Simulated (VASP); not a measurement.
# ZrSi2 with r2SCAN + rVV10: from relaxation to properties, part 4 of 6

What structure does ZrSi2 take at this level, and what are its properties? The start is a cell from a database of measured crystal structures.

VASP 6.6.1; r2SCAN with rVV10; plane waves and PAW (Zr_sv, Si).

So far. Step 3 (Density, ELF and potential (r2SCAN + rVV10)): In this run the pressure is -0.02 GPa, small enough to go on. Step 4 (Band structure (r2SCAN + rVV10)): There is no gap at this level. The relaxed cell has a, b, c = 3.683, 14.836, 3.658 Å (conventional setting).

The database entry behind the starting cell differs from later determinations by our own check (a about 0.3 % long), so it need not match the best structure at ambient conditions.

## Step 5: Density of states (r2SCAN + rVV10)

Here the states are counted by energy and projected on the atoms. The mesh is finer than in the run before.

INCAR

```
SYSTEM = ZrSi2
PREC = Accurate
ENCUT = 400
EDIFF = 1E-06
NELM = 100
ISMEAR = -5
SIGMA = 0.05
LREAL = .FALSE.
ALGO = Normal
METAGGA = R2SCAN
LUSE_VDW = .TRUE.
IVDW_NL = 2
BPARAM = 11.95
CPARAM = 0.0093
LASPH = .TRUE.
NBANDS = 36
LORBIT = 11
LWAVE = .FALSE.
LCHARG = .FALSE.
KPAR = 4
NEDOS = 2001
```

POSCAR

```
ZrSi2
1.0
    0.0000000000      0.0000000000     -3.6583043904
   -3.6830251980      0.0000000000      0.0000000000
   -1.8415125990      7.4180936140      0.0000000000
Zr Si
2 4
Direct
    0.7500000000      0.8939875524      0.2120248951
    0.2500000000      0.1060124476      0.7879751049
    0.7500000000      0.5518344567      0.8963310865
    0.2500000000      0.4481655433      0.1036689135
    0.7500000000      0.2502193967      0.4995612066
    0.2500000000      0.7497806033      0.5004387934
```

KPOINTS

```
Automatic mesh
0
Gamma
11 11 11
0 0 0
```

PAW data sets: Zr_sv and Si (PBE family, release 64).

Command:

```console
$ mpirun -np 4 vasp_std
```

Log:

```text
[... set-up lines as in an earlier step ...]
 entering main loop
       N       E                     dE             d eps       ncg     rms          rms(c)
Total rVV10 correction in eV:      0.5844641    45.4992893
Total rVV10 correction in eV:      0.5844641    45.4992893
Total rVV10 correction in eV:      0.5844641    45.4992893
Total rVV10 correction in eV:      0.5844641    45.4992893
DAV:   1     0.168729136473E+03    0.16873E+03   -0.16818E+04 15600   0.878E+02
DAV:   2    -0.779740645556E+02   -0.24670E+03   -0.23793E+03 18216   0.258E+02
DAV:   3    -0.979455840372E+02   -0.19972E+02   -0.19569E+02 28116   0.502E+01
DAV:   4    -0.988015628224E+02   -0.85598E+00   -0.84977E+00 20748   0.108E+01
DAV:   5    -0.988218241241E+02   -0.20261E-01   -0.20247E-01 22636   0.146E+00    0.274E+01
Total rVV10 correction in eV:      0.5651484    45.4992893
Total rVV10 correction in eV:      0.5651484    45.4992893
Total rVV10 correction in eV:      0.5651484    45.4992893
Total rVV10 correction in eV:      0.5651484    45.4992893
DAV:   6    -0.839725875512E+02    0.14849E+02   -0.85322E+00 23924   0.136E+01    0.945E+00
Total rVV10 correction in eV:      0.5585140    45.4992894
Total rVV10 correction in eV:      0.5585140    45.4992894
Total rVV10 correction in eV:      0.5585140    45.4992894
Total rVV10 correction in eV:      0.5585140    45.4992894
DAV:   7    -0.839566088814E+02    0.15979E-01   -0.74007E-01 18468   0.436E+00    0.333E+00
Total rVV10 correction in eV:      0.5584456    45.4992894
Total rVV10 correction in eV:      0.5584456    45.4992894
Total rVV10 correction in eV:      0.5584456    45.4992894
Total rVV10 correction in eV:      0.5584456    45.4992894
DAV:   8    -0.839821842989E+02   -0.25575E-01   -0.99029E-02 22488   0.130E+00    0.129E+00
Total rVV10 correction in eV:      0.5589115    45.4992894
Total rVV10 correction in eV:      0.5589115    45.4992894
Total rVV10 correction in eV:      0.5589115    45.4992894
Total rVV10 correction in eV:      0.5589115    45.4992894
DAV:   9    -0.839866389166E+02   -0.44546E-02   -0.93676E-03 18776   0.514E-01    0.285E-01
Total rVV10 correction in eV:      0.5592441    45.4992894
Total rVV10 correction in eV:      0.5592441    45.4992894
Total rVV10 correction in eV:      0.5592441    45.4992894
Total rVV10 correction in eV:      0.5592441    45.4992894
DAV:  10    -0.839870304530E+02   -0.39154E-03   -0.73743E-04 19788   0.152E-01    0.126E-01
Total rVV10 correction in eV:      0.5594965    45.4992894
Total rVV10 correction in eV:      0.5594965    45.4992894
Total rVV10 correction in eV:      0.5594965    45.4992894
Total rVV10 correction in eV:      0.5594965    45.4992894
DAV:  11    -0.839871614708E+02   -0.13102E-03   -0.15062E-04 19124   0.738E-02    0.312E-02
Total rVV10 correction in eV:      0.5595911    45.4992894
Total rVV10 correction in eV:      0.5595911    45.4992894
Total rVV10 correction in eV:      0.5595911    45.4992894
Total rVV10 correction in eV:      0.5595911    45.4992894
DAV:  12    -0.839871776785E+02   -0.16208E-04   -0.23694E-05 19808   0.275E-02    0.148E-02
Total rVV10 correction in eV:      0.5596335    45.4992894
Total rVV10 correction in eV:      0.5596335    45.4992894
Total rVV10 correction in eV:      0.5596335    45.4992894
Total rVV10 correction in eV:      0.5596335    45.4992894
DAV:  13    -0.839871791985E+02   -0.15200E-05   -0.29322E-06 15784   0.952E-03    0.283E-03
Total rVV10 correction in eV:      0.5596332    45.4992894
Total rVV10 correction in eV:      0.5596332    45.4992894
Total rVV10 correction in eV:      0.5596332    45.4992894
Total rVV10 correction in eV:      0.5596332    45.4992894
DAV:  14    -0.839871780782E+02    0.11203E-05   -0.15024E-07 10056   0.220E-03    0.922E-04
Total rVV10 correction in eV:      0.5596353    45.4992894
Total rVV10 correction in eV:      0.5596353    45.4992894
Total rVV10 correction in eV:      0.5596353    45.4992894
Total rVV10 correction in eV:      0.5596353    45.4992894
DAV:  15    -0.839871775911E+02    0.48708E-06   -0.35657E-08  9908   0.100E-03
Total rVV10 correction in eV:      0.5596359    45.4992894
Total rVV10 correction in eV:      0.5596359    45.4992894
Total rVV10 correction in eV:      0.5596359    45.4992894
Total rVV10 correction in eV:      0.5596359    45.4992894
Total rVV10 correction in eV:      0.5596356    45.4992894
Total rVV10 correction in eV:      0.5596356    45.4992894
Total rVV10 correction in eV:      0.5596356    45.4992894
Total rVV10 correction in eV:      0.5596356    45.4992894
   1 F= -.83987178E+02 E0= -.83987178E+02  d E =0.000000E+00
 -----------------------------------------------------------------------------
|                                                                             |
|           W    W    AA    RRRRR   N    N  II  N    N   GGGG   !!!           |
|           W    W   A  A   R    R  NN   N  II  NN   N  G    G  !!!           |
|           W    W  A    A  R    R  N N  N  II  N N  N  G       !!!           |
|           W WW W  AAAAAA  RRRRR   N  N N  II  N  N N  G  GGG   !            |
|           WW  WW  A    A  R   R   N   NN  II  N   NN  G    G                |
|           W    W  A    A  R    R  N    N  II  N    N   GGGG   !!!           |
|                                                                             |
|     Tetrahedron method does not include variations of the Fermi             |
|     occupations, so forces and stress will be inaccurate. We suggest        |
|     using a different smearing scheme ISMEAR = 1 or 2 for metals in         |
|     relaxations.                                                            |
|                                                                             |
 -----------------------------------------------------------------------------
```

Run time: 2.6 min. Hardware: 4 MPI ranks of Intel Xeon 6975P-C (Granite Rapids), shared host; peak memory 2.3 GiB.

OUTCAR, selected parts (step 5):

```text
   k-points           NKPTS =    216   k-points in BZ     NKDIM =    216   number of bands    NBANDS=     36

   NELECT =      40.0000    total number of electrons

 E-fermi :  10.1968

 k-point     1 :       0.0000    0.0000    0.0000
  band No.  band energies     occupation
    ...
     15       7.1349      2.00000
     16       7.4838      2.00000
     17       7.4894      2.00000
     18       7.5899      2.00000
     19       7.6684      2.00000
     20      10.1496      0.24840
     21      11.3824      0.00000
     22      11.6063      0.00000
     23      11.6278      0.00000
     24      11.8920      0.00000
    ...

  Total       -0.0875760     -0.1447317      0.1542388      0.0000000      0.0000000      0.0000000
  in kB       -1.4038441     -2.3200508      2.4724486      0.0000000      0.0000000      0.0000000
  external PRESSURE =      -0.4171488 kB  Pullay stress =       0.0000000 kB

 POSITION                                       TOTAL-FORCE (eV/Angst)
 -----------------------------------------------------------------------------------
     -3.68303      1.57282     -2.74373         0.000000     -0.077894      0.000000
     -1.84151      5.84527     -0.91458         0.000000      0.077894     -0.000000
     -3.68303      6.64907     -2.74373        -0.000000     -0.011803      0.000000
     -1.84151      0.76903     -0.91458         0.000000      0.011803      0.000000
     -1.84151      3.70579     -2.74373         0.000000      0.002986      0.000000
     -3.68303      3.71230     -0.91458         0.000000     -0.002986      0.000000
 -----------------------------------------------------------------------------------
    total drift:                               -0.000000      0.000000     -0.000000

  FREE ENERGIE OF THE ION-ELECTRON SYSTEM (eV)
  ---------------------------------------------------
  free  energy   TOTEN  =       -83.9871775911 eV

  energy  without entropy=      -83.9871775911  energy(sigma->0) =      -83.98717759

[... 7 parts as in an earlier step ...]

[... 9 further parts left out ...]
```

With tetrahedra the forces and stress of a metal are not exact derivatives of the energy.

This step gave:

| Quantity | Value |
| --- | --- |
| SCF cycles | 15 |
| irreducible k-points | 216 |
| free energy (TOTEN) | -83.9872 eV |
| Fermi energy | 10.20 eV |
| pressure | -0.04171 GPa |
| DOS at the Fermi level | 1.270 states/eV/cell |

The density of states has structure finer than the step of the table below, so its rows give means over 0.5 eV, whole bins alone (the curve runs from -12.0 to 2.6 eV). Peaks (eV: height): total -5.53: 3.04, -3.15: 5.13, -2.36: 6.06, 2.20: 4.22; Zr d -2.36: 1.45, 0.82: 1.12; Si p -5.53: 0.586, -3.15: 1.09, -2.36: 1.16; Si s -11.18: 0.704, -9.00: 0.534, -8.11: 0.534, -7.71: 0.726; Zr p -11.18: 0.0491, -5.53: 0.0525, -3.15: 0.135, -2.36: 0.115.

States under -12.0 eV and over 2.6 eV are left out. Density of states against energy, zero at the Fermi level; means over each step; values in states/eV/cell:

```csv
energy (eV),total,Zr d,Si p,Si s,Zr p,Zr s
-11.5,1.21,0.0138,0.0330,0.448,0.0276,0.0281
-11.0,1.59,0.0298,0.0547,0.591,0.0391,0.0223
-10.5,1.37,0.0336,0.0635,0.489,0.0282,0.0189
-10.0,1.31,0.0414,0.0723,0.451,0.0229,0.0161
-9.5,0.903,0.0332,0.0553,0.306,0.0154,0.00817
-9.0,1.14,0.0515,0.0793,0.374,0.0178,0.00859
-8.5,1.09,0.0510,0.0810,0.351,0.0162,0.00798
-8.0,1.52,0.0788,0.104,0.482,0.0212,0.0197
-7.5,1.61,0.0938,0.107,0.507,0.0240,0.0232
-7.0,1.01,0.0708,0.0729,0.319,0.0119,0.0131
-6.5,1.05,0.0650,0.113,0.256,0.0139,0.0308
-6.0,1.13,0.0755,0.211,0.129,0.0133,0.0370
-5.5,2.43,0.179,0.476,0.188,0.0396,0.0916
-5.0,1.81,0.161,0.377,0.114,0.0285,0.0561
-4.5,2.44,0.259,0.520,0.119,0.0476,0.0628
-4.0,2.99,0.375,0.669,0.108,0.0618,0.0539
-3.5,3.88,0.574,0.881,0.0879,0.0942,0.0305
-3.0,4.48,0.874,0.909,0.0686,0.0989,0.0208
-2.5,4.81,1.13,0.935,0.0572,0.0856,0.0178
-2.0,3.74,1.05,0.653,0.0503,0.0424,0.00831
-1.5,2.33,0.751,0.386,0.0329,0.0132,0.00429
-1.0,1.53,0.531,0.251,0.0216,0.00527,0.00279
-0.5,0.856,0.316,0.137,0.0125,0.00285,0.00167
0.0,1.47,0.539,0.194,0.0502,0.00543,0.00597
0.5,2.57,0.930,0.330,0.101,0.0129,0.0156
1.0,2.65,0.970,0.295,0.132,0.0153,0.0193
1.5,2.96,1.05,0.299,0.152,0.0258,0.0230
2.0,4.13,1.49,0.382,0.226,0.0400,0.0540
```

Force by atom:

```csv
atom,x (eV/Å),y (eV/Å),z (eV/Å),size
Zr1,0.0000,-0.0779,0.0000,0.0779
Zr2,0.0000,0.0779,0.0000,0.0779
Si3,0.0000,-0.0118,0.0000,0.0118
Si4,0.0000,0.0118,0.0000,0.0118
Si5,0.0000,0.0030,0.0000,0.0030
Si6,0.0000,-0.0030,0.0000,0.0030
```

The finer mesh and the other smearing move the Fermi level by +0.08 eV from the 7×8×8 run, one measure of the sampling error in the zero of the bands above. Of the states within 0.3 eV of the Fermi level, the largest shares in the PAW spheres are Zr d 37 % and Si p 13 %. The rest lies in smaller channels or between the spheres.

[end of part 4 of 6]

[Lines on the potential files, build, host, timing and source positions are cut from VASP's logs without a mark.]

[Logs are printed without paths, hosts, clocks, repeated set-up lines and the standing remarks that a program may print on its own settings, such as how far it seeks lower states.]

[Hosts, paths, dates, database ids (printed as entryN), source tags and the programs' standing remarks are cut or masked in the printed files.]

[A measured line is paired with the nearest computed mode of its activity, which favours agreement.]

[In band tables of VASP the shares of atoms and orbitals are scaled to a sum of 1 inside the atoms' spheres.]
